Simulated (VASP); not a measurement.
# MgAlSb5 (P1) in VASP: single point with r2SCAN

Aim: the single point of MgAlSb5 with r2SCAN.

All numbers are computed with VASP 6.6.1; they aren't measurements. Logs are shortened: lines on timing, memory, paths and dates and some standing lists are left out, and cuts for length are marked.

## (1) The structure

The typed cell holds 7 atoms: a = 4.519 Å, b = 6.651 Å, c = 6.237 Å, α = 88.18°, β = 109.40°, γ = 68.19°.

The cell was built by a generator and needn't be a form met in nature.

## (2) Single point, r2SCAN

POSCAR

```
MgAlSb5
1.0
    0.0974953000     -0.0059285800      4.5176802200
    4.7724623000     -3.9840673100      2.3639621900
    4.4837454700      3.7570859200     -2.1639636200
Mg Al Sb
1 1 5
Direct
    0.9825140000      0.0337260000      0.9605130000
    0.9778960000      0.5121310000      0.5114320000
    0.0501460000      0.7183470000      0.7488870000
    0.9738990000      0.2579720000      0.2418550000
    0.4438810000      0.4954310000      0.4608340000
    0.7499230000      0.7874310000      0.2526720000
    0.1668370000      0.2296030000      0.7535710000
```

INCAR.step1

```
SYSTEM = MgAlSb5
ALGO = Normal
EDIFF = 1E-4
ENCUT = 520
GGA = PE
ISMEAR = -5
LASPH = .TRUE.
LCHARG = .FALSE.
LREAL = .FALSE.
LWAVE = .TRUE.
NBANDS = 24
NELM = 100
PREC = Accurate
SIGMA = 0.1
```

INCAR.step2

```
SYSTEM = MgAlSb5
ALGO = Normal
EDIFF = 1E-7
ENCUT = 520
ISIF = 2
ISMEAR = -1
ISTART = 1
LASPH = .TRUE.
LCHARG = .FALSE.
LMIXTAU = .TRUE.
LORBIT = 11
LREAL = .FALSE.
LWAVE = .FALSE.
METAGGA = R2SCAN
NBANDS = 24
NELM = 100
PREC = Accurate
SIGMA = 0.1
```

KPOINTS

```
Automatic mesh
0
Gamma
  5 3 3
  0.5 0.5 0
```

Potentials or basis: VASP PAW PBE potentials, release 64 (Mg, Al, Sb).

Launch:

```bash
> cat potpaw_PBE.64/Mg/POTCAR potpaw_PBE.64/Al/POTCAR potpaw_PBE.64/Sb/POTCAR > POTCAR
> cp INCAR.step1 INCAR
> mpirun -np 1 vasp_std > vasp.out
> cp INCAR.step2 INCAR
> mpirun -np 1 vasp_std > vasp.out
```

OUTCAR:

```text
SYSTEM = MgAlSb5
   EDIFF = 1E-7
   ENCUT = 520
   ISIF = 2
   ISMEAR = -1
   ISTART = 1
   LASPH = .TRUE.
   LORBIT = 11
   LREAL = .FALSE.
   METAGGA = R2SCAN
   NELM = 100
   PREC = Accurate

 ion  position               nearest neighbor table
   1  0.983  0.034  0.961-   7 2.34   4 2.34   3 2.49   6 3.07   6 3.08   7 3.18
   2  0.978  0.512  0.511-   7 2.08   3 2.08   6 2.08   5 2.19   5 2.37   4 2.42
   3  0.050  0.718  0.749-   2 2.08   1 2.49   6 2.88   5 2.99   7 3.09   5 3.58   7 3.63
   4  0.974  0.258  0.242-   1 2.34   2 2.42   7 3.00   5 3.09   5 3.10   6 3.29   7 3.43   6 3.63
                             6 3.71
   5  0.444  0.495  0.461-   2 2.19   2 2.37   6 2.81   7 2.94   3 2.99   4 3.09   4 3.10   6 3.22
                             7 3.31   3 3.58
   6  0.750  0.787  0.253-   2 2.08   5 2.81   3 2.88   1 3.07   1 3.08   5 3.22   4 3.29   4 3.63
                             7 3.67   4 3.71
   7  0.167  0.230  0.754-   2 2.08   1 2.34   5 2.94   4 3.00   3 3.09   1 3.18   5 3.31   4 3.43
                             3 3.63   6 3.67

  LATTYP: Found a triclinic cell.
 ALAT       =     6.5053366984
 B/A-ratio  =     1.0224110574
 C/A-ratio  =     0.9587788715
 COS(alpha) =     0.0316865777
 COS(beta)  =     0.2631111083
 COS(gamma) =     0.7642853738

  Lattice vectors:

 A1 = (  -4.6749670000,   3.9781387300,   2.1537180300)
 A2 = (  -4.7724623000,   3.9840673100,  -2.3639621900)
 A3 = (  -4.4837454700,  -3.7570859200,   2.1639636200)

Analysis of symmetry for initial positions (statically):
=====================================================================
 Subroutine PRICEL returns:
 Original cell was already a primitive cell.

 Routine SETGRP: Setting up the symmetry group for a
 triclinic supercell.

 Subroutine GETGRP returns: Found  1 space group operations
 (whereof  1 operations were pure point group operations)
 out of a pool of  2 trial point group operations.

The static configuration has the point symmetry C_1 .

Analysis of symmetry for dynamics (positions and initial velocities):
=====================================================================
 Subroutine PRICEL returns:
 Original cell was already a primitive cell.

 Routine SETGRP: Setting up the symmetry group for a
 triclinic supercell.

 Subroutine GETGRP returns: Found  1 space group operations
 (whereof  1 operations were pure point group operations)
 out of a pool of  2 trial point group operations.

The dynamic configuration has the point symmetry C_1 .

 Subroutine INISYM returns: Found  1 space group operations
 (whereof  1 operations are pure point group operations),
 and found     1 'primitive' translations

----------------------------------------------------------------------------------------

                                     Primitive cell

  volume of cell :     161.5568

  direct lattice vectors                    reciprocal lattice vectors
     0.097495300 -0.005928580  4.517680220    -0.001610779  0.129532368  0.221557290
     4.772462300 -3.984067310  2.363962190     0.104981528 -0.126686713 -0.002431841
     4.483745470  3.757085920 -2.163963620     0.111321363  0.132027737 -0.002229147

  length of vectors
     4.518736002  6.651128173  6.237179378     0.256649297  0.164549562  0.172709983

  position of ions in fractional coordinates (direct lattice)
     0.982514000  0.033726000  0.960513000
     0.977896000  0.512131000  0.511432000
     0.050146000  0.718347000  0.748887000
     0.973899000  0.257972000  0.241855000
     0.443881000  0.495431000  0.460834000
     0.749923000  0.787431000  0.252672000
     0.166837000  0.229603000  0.753571000

  ion indices of the primitive-cell ions
   primitive index   ion index
                 1           1
                 2           2
                 3           3
                 4           4
                 5           5
                 6           6
                 7           7

----------------------------------------------------------------------------------------

 KPOINTS: Automatic mesh

Automatic generation of k-mesh.
 Grid dimensions read from file:
 generate k-points for:    5    3    3

 Generating k-lattice:

  Cartesian coordinates                     Fractional coordinates (reciprocal lattice)
    -0.000322156  0.025906474  0.044311458     0.200000000  0.000000000  0.000000000
     0.034993843 -0.042228904 -0.000810614    -0.000000000  0.333333333  0.000000000
     0.037107121  0.044009246 -0.000743049     0.000000000 -0.000000000  0.333333333

  Length of vectors
     0.051329859  0.054849854  0.057569994

  Shift w.r.t. Gamma in fractional coordinates (k-lattice)
     0.500000000  0.500000000  0.000000000

 Subroutine IBZKPT returns following result:
 ===========================================

 Found     23 irreducible k-points:

 Following reciprocal coordinates:
            Coordinates               Weight
  0.100000  0.166667  0.000000      2.000000
  0.300000  0.166667 -0.000000      2.000000
  0.500000  0.166667 -0.000000      2.000000
 -0.300000  0.166667  0.000000      2.000000
 -0.100000  0.166667  0.000000      2.000000
  0.100000  0.500000  0.000000      2.000000
[... 15 lines left out ...]
 -0.300000 -0.166667  0.333333      2.000000
 -0.100000 -0.166667  0.333333      2.000000
   k-points           NKPTS =     23   k-points in BZ     NKDIM =     23   number of bands    NBANDS=     24
   number of dos      NEDOS =    301   number of ions     NIONS =      7
   total plane-waves  NPLWV =  86400
   dimension x,y,z NGX =    36 NGY =   50 NGZ =   48
   dimension x,y,z NGXF=    72 NGYF=  100 NGZF=   96
   ions per type =               1   1   5
   NGX,Y,Z   is equivalent  to a cutoff of  13.24, 12.50, 12.79 a.u.
   NGXF,Y,Z  is equivalent  to a cutoff of  26.49, 25.00, 25.59 a.u.
 SYSTEM =  MgAlSb5
   PREC   = accura    normal or accurate (medium, high low for compatibility)
   ISTART =      1    job   : 0-new  1-cont  2-samecut
   ICHARG =      0    charge: 1-file 2-atom 10-const
   ISPIN  =      1    spin polarized calculation?
   LNONCOLLINEAR =      F non collinear calculations
   LSORBIT =      F    spin-orbit coupling
   LASPH  =      T    aspherical Exc in radial PAW
   ENCUT  =  520.0 eV  38.22 Ry    6.18 a.u.   8.40 12.37 11.60*2*pi/ulx,y,z
   NELM   =    100;   NELMIN=  2; NELMDL=  0     # of ELM steps
   EDIFF  = 0.1E-06   stopping-criterion for ELM
   LREAL  =      F    real-space projection
   EDIFFG = 0.1E-05   stopping-criterion for IOM
   NSW    =      0    number of steps for IOM
   IBRION =     -1    ionic relax: 0-MD 1-quasi-New 2-CG
   NFREE  =      0    steps in history (QN), initial steepest desc. (CG)
   ISIF   =      2    stress and relaxation
   ISYM   =      2    0-nonsym 1-usesym 2-fastsym
   POTIM  = 0.5000    time-step for ionic-motion
   TEBEG  =    0.0;   TEEND  =   0.0 temperature during run
   PSTRESS=    0.0 pullay stress
   NELECT =      30.0000    total number of electrons
   NUPDOWN=      -1.0000    fix difference up-down
   EMIN   =  10.00;   EMAX   =-10.00  energy-range for DOS
   EFERMI =   0.00;   METHOD = LEGACY
   ISMEAR =    -1;   SIGMA  =   0.10  broadening in eV -4-tet -1-fermi 0-gaus
   EFERMI_NEDOS =   21; number of points for ismear=-14 and -15
   IALGO  =     38    algorithm
   IMIX   =      4    mixing-type and parameters
     AMIX     =   0.40;   BMIX     =  1.00
     AMIX_MAG =   1.60;   BMIX_MAG =  1.00
  volume/ion in A,a.u.               =      23.08       155.75
  Fermi-wavevector in a.u.,A,eV,Ry     =   0.933986  1.764977 11.868756  0.872329
  Thomas-Fermi vector in A             =   2.060744
   LORBIT       =     11    0 simple, 1 ext, 2 COOP (PROOUT), +10 PAW based schemes
   METAGGA = R2SCAN    functional components
   LHFCALC =     F    Hartree Fock is set to
   AEXX    =    0.0000 exact exchange contribution
   IVDW    =     0    specifies the selected vdW correction
   LEPSILON=     F    determine dielectric tensor
   LRPA    =     F    only Hartree local field effects (RPA)
 non-spin polarized calculation
  energy-cutoff  :      520.00
  volume of cell :      161.56
 maximum number of plane-waves:      4374
 NGX is ok and might be reduce to    36

 number of electron      30.0000000 magnetization

 Free energy of the ion-electron system (eV)
  ---------------------------------------------------
  ext. energy  EPLUGINS =         0.00000000
  ---------------------------------------------------
  free energy    TOTEN  =      -124.54744828 eV

  energy without entropy =     -124.41511373  energy(sigma->0) =     -124.48128101

 E-fermi :   8.2485     XC(G=0): -10.4340

 val. band max:        8.2371309545   @ k =   0.1000   0.1667   0.3333
 cond. band min:       8.2593162095   @ k =   0.1000   0.1667   0.0000
 fundamental gap:      0.0221852550
 Fermi energy:         8.2484951323

 k-point     1 :       0.1000    0.1667    0.0000
  band No.  band energies     occupation
      1      -6.9908      2.00000
      2      -3.4500      2.00000
      3      -2.4380      2.00000
      4      -1.3447      2.00000
      5      -0.0583      2.00000
      6       0.9299      2.00000
[... 16 lines left out ...]
     23      13.7293      0.00000
     24      14.0193      0.00000

 k-point     2 :       0.3000    0.1667   -0.0000
  band No.  band energies     occupation
      1      -6.4813      2.00000
      2      -3.4989      2.00000
      3      -2.4555      2.00000
      4      -1.9560      2.00000
      5      -0.2084      2.00000
      6       0.2704      2.00000
[... 16 lines left out ...]
     23      13.5895      0.00000
     24      13.9704      0.00000

 k-point     3 :       0.5000    0.1667   -0.0000
  band No.  band energies     occupation
      1      -5.8692      2.00000
      2      -4.0765      2.00000
      3      -2.6580      2.00000
      4      -2.2907      2.00000
      5      -0.3665      2.00000
      6       0.8891      2.00000
[... 16 lines left out ...]
     23      13.5375      0.00000
     24      14.3675      0.00000

 k-point     4 :      -0.3000    0.1667    0.0000
  band No.  band energies     occupation
      1      -6.3677      2.00000
      2      -3.8431      2.00000
      3      -2.4581      2.00000
      4      -2.0753      2.00000
      5      -0.3205      2.00000
      6       1.0892      2.00000
[... 16 lines left out ...]
     23      13.4540      0.00000
     24      13.7983      0.00000

 k-point     5 :      -0.1000    0.1667    0.0000
  band No.  band energies     occupation
      1      -6.9378      2.00000
      2      -3.7764      2.00000
      3      -2.4238      2.00000
      4      -0.8334      2.00000
      5      -0.0856      2.00000
      6       0.6788      2.00000
[... 424 lines left out ...]
 k-point    21 :       0.5000   -0.1667    0.3333
  band No.  band energies     occupation
      1      -5.8620      2.00000
      2      -4.0349      2.00000
      3      -2.5715      2.00000
      4      -2.2164      2.00000
      5      -1.0075      2.00000
      6       0.9656      2.00000
[... 16 lines left out ...]
     23      13.1830      0.00000
     24      14.5310      0.00000

 k-point    22 :      -0.3000   -0.1667    0.3333
  band No.  band energies     occupation
      1      -6.4412      2.00000
      2      -3.4270      2.00000
      3      -2.6475      2.00000
      4      -2.0528      2.00000
      5      -0.6108      2.00000
      6       0.7510      2.00000
[... 16 lines left out ...]
     23      13.7563      0.00000
     24      13.9730      0.00000

 k-point    23 :      -0.1000   -0.1667    0.3333
  band No.  band energies     occupation
      1      -6.8628      2.00000
      2      -3.6057      2.00000
      3      -3.0248      2.00000
      4      -1.0077      2.00000
      5      -0.2851      2.00000
      6       1.5042      2.00000
[... 16 lines left out ...]
     23      13.1653      0.00000
     24      13.7473      0.00000

------------------------ aborting loop because EDIFF is reached ----------------------------------------

  FORCE on cell =-STRESS in cart. coord.  units (eV):
  Direction    XX          YY          ZZ          XY          YZ          ZX
  --------------------------------------------------------------------------------------
  -------------------------------------------------------------------------------------
  Total       49.2082126     55.4015867     37.6271036     -2.9930358    -10.2840999      3.0997896
  in kB      488.0033853    549.4237734    373.1522237    -29.6822731   -101.9885764     30.7409622
  external PRESSURE =     470.1931274 kB  Pullay stress =       0.0000000 kB

 VOLUME and BASIS-vectors are now :
 -----------------------------------------------------------------------------
  energy-cutoff  :      520.00
  volume of cell :      161.56
      direct lattice vectors                 reciprocal lattice vectors
     0.097495300 -0.005928580  4.517680220    -0.001610779  0.129532368  0.221557290
     4.772462300 -3.984067310  2.363962190     0.104981528 -0.126686713 -0.002431841
     4.483745470  3.757085920 -2.163963620     0.111321363  0.132027737 -0.002229147

 POSITION                                       TOTAL-FORCE (eV/Angst)
 -----------------------------------------------------------------------------------
      4.56344      3.46854      2.43990        -1.831678      2.096417     -2.920006
      4.83260     -0.12467      4.52176        -5.516499      0.440589     -3.725795
      6.79099     -0.04861      0.30412         9.802421      0.894783      1.381829
      2.41053     -0.12488      4.48623        -0.522407      0.206859     -0.648241
      4.47396     -0.24507      2.17926        -1.554341     -0.423569      4.090697
      4.96402     -2.19231      4.70260         0.872790    -12.152975      0.394435
      4.49086      1.91549     -0.33421        -1.250286      8.937896      1.427081
 -----------------------------------------------------------------------------------
    total drift:                               -0.002032      0.000382     -0.001743

  FREE ENERGIE OF THE ION-ELECTRON SYSTEM (eV)
  ---------------------------------------------------
  free  energy   TOTEN  =      -124.5474482790 eV

  energy  without entropy=     -124.4151137327  energy(sigma->0) =     -124.48128101

 total charge

# of ion       s       p       d       tot
------------------------------------------
    1        0.223   0.231   0.058   0.512
    2        0.524   0.773   0.000   1.297
    3        1.209   1.453   0.054   2.717
    4        1.198   1.344   0.045   2.587
    5        1.232   1.370   0.093   2.696
    6        1.223   1.361   0.071   2.655
    7        1.220   1.479   0.067   2.766
--------------------------------------------------
tot          6.829   8.011   0.389  15.230
```

Run time: 3.9 min. Hardware: 1 thread of Intel Xeon Platinum 8375C at 2.90GHz (Ice Lake), shared host; peak memory 0.35 GiB.

What came out:

| Item | Value |
| --- | --- |
| Free energy | -124.5474 eV |
| Pressure | 47.0 GPa |
| Largest force | 12.191 eV/Å |
| Band gap on the k mesh | none (metal or under the smearing width) |
| Valence electrons inside the program's atomic spheres | Mg 0.51; Al 1.30; Sb 2.72, 2.59, 2.70, 2.65, 2.77 |

Forces in eV/Å, atoms in the order of the input:
```
Mg   -1.832   2.096  -2.920
Al   -5.516   0.441  -3.726
Sb    9.802   0.895   1.382
Sb   -0.522   0.207  -0.648
Sb   -1.554  -0.424   4.091
Sb    0.873 -12.153   0.394
Sb   -1.250   8.938   1.427
```

Levels at points of the mesh, in eV from the Fermi level:
| k point | band 12 | band 13 | band 14 | band 15 | band 16 | band 17 | band 18 | band 19 |
| --- | --- | --- | --- | --- | --- | --- | --- | --- |
| (0.50, 0.50, 0.00) | -2.39 | -1.59 | -1.23 | -0.51 | 0.24 | 1.04 | 2.20 | 3.08 |

Caveat: the k mesh is coarse (spacing up to 0.36 Å⁻¹), so the values aren't converged; the pressure on the cell as given is tens of GPa; the PAW data sets were made with another functional, which shifts forces and pressure a little. The run has no spin-orbit coupling, so splittings on Sb are missing.
